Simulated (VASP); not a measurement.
BeO (wurtzite): the band gap from VASP (plane waves, PAW) at several levels of theory. Gaps are without spin-orbit coupling. Each level names its cell: its own relaxed one, PBE's, or the starting one. A gap is the smallest over the k-mesh and a band path; hybrids may have named points in place of the path, and GW has the mesh alone. The mesh is coarse and the basis finite, so the quasiparticle values are not converged.

```json
[
 {"level": "LDA (own cell)", "band gap (eV)": "7.92"},
 {"level": "PBE (own cell)", "band gap (eV)": "7.43"},
 {"level": "PBEsol (own cell)", "band gap (eV)": "7.48"},
 {"level": "SCAN (own cell)", "band gap (eV)": "8.58"},
 {"level": "r2SCAN (own cell)", "band gap (eV)": "8.54"},
 {"level": "G0W0@PBE (starting cell)", "band gap (eV)": "10.55"}
]
```

The cell of the LDA (own cell) run:

```cif
data_Be2O2
_chemical_formula_sum 'Be2 O2'
_space_group_name_H-M_alt 'P63mc'
_space_group_IT_number 186
_space_group_name_Hall 'P 6c -2c'
_cell_length_a 2.66693
_cell_length_b 2.66693
_cell_length_c 4.32986
_cell_angle_alpha 90.000
_cell_angle_beta 90.000
_cell_angle_gamma 120.000
loop_
_atom_site_label
_atom_site_type_symbol
_atom_site_symmetry_multiplicity
_atom_site_Wyckoff_symbol
_atom_site_fract_x
_atom_site_fract_y
_atom_site_fract_z
_atom_site_occupancy
Be1 Be 2 b 0.33333 0.66667 0.00006 1
O1 O 2 b 0.33333 0.66667 0.37794 1
```

Only levels that ran to the end are used. Left out are those held back, those with too coarse a band path, GW runs whose mesh misses a band edge, hybrids' fits of cells that aren't cubic and levels without matching references; a question may draw on a part of the rest.

The compound is BeO in the wurtzite structure.
